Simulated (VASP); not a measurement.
```
Al
1.0
    0.00000     2.00763     2.00763
    2.01772    -0.01009     2.01772
    2.01772     2.01772    -0.01009
Al
1
Direct
  0.00000   0.00000   0.00000
```

Calculation: PBE GGA, VASP's PBE PAW potentials (set 64) (plane waves; VASP). Settings: 480 eV cut-off, 14×14×14 Γ-centred mesh, first-order Methfessel-Paxton smearing of 0.10 eV, potentials Al.

What does the run give for the energy per atom (σ→0), band gap (on the k-mesh) with the smallest direct gap where there is one?

The band gap (on the k-mesh) is none (metal, semimetal or under 0.01 eV) and the energy per atom (σ→0) is -3.738 eV/atom.

The absolute energy has meaning only against runs of the same code, potentials and settings.

The compound is Al in the fcc structure. This cell was strained or had an atom moved on purpose.
